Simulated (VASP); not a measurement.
## LaAs (space group Fm-3m): computed properties

The numbers are results of PBE GGA with D3 dispersion (Becke-Johnson damping), VASP's PBE PAW potentials (set 64) (plane waves; VASP), not measurements.

| Item | Result |
|---|---|
| space group | Fm-3m (225) |
| cell | a = b = c = 6.122 Å, α = β = γ = 90.00° |
| volume per atom | 28.69 Å³/atom |
| density | 6.19 g/cm³ |

```cif
data_As4La4
_chemical_formula_sum 'As4 La4'
_space_group_name_H-M_alt 'Fm-3m'
_space_group_IT_number 225
_space_group_name_Hall '-F 4 2 3'
_cell_length_a 6.12234
_cell_length_b 6.12234
_cell_length_c 6.12234
_cell_angle_alpha 90.000
_cell_angle_beta 90.000
_cell_angle_gamma 90.000
loop_
_atom_site_label
_atom_site_type_symbol
_atom_site_symmetry_multiplicity
_atom_site_Wyckoff_symbol
_atom_site_fract_x
_atom_site_fract_y
_atom_site_fract_z
_atom_site_occupancy
As1 As 4 a 0.00000 0.00000 0.00000 1
La1 La 4 b 0.50000 0.50000 0.50000 1
```
(The calculation used a cell of 2 atoms; values per cell refer to that cell.)

The structure comes from a measured LaAs entry (Fm-3m) of the Crystallography Open Database, whose conditions weren't checked. It was relaxed first. Symmetry was kept, so distortions that lower it aren't found.
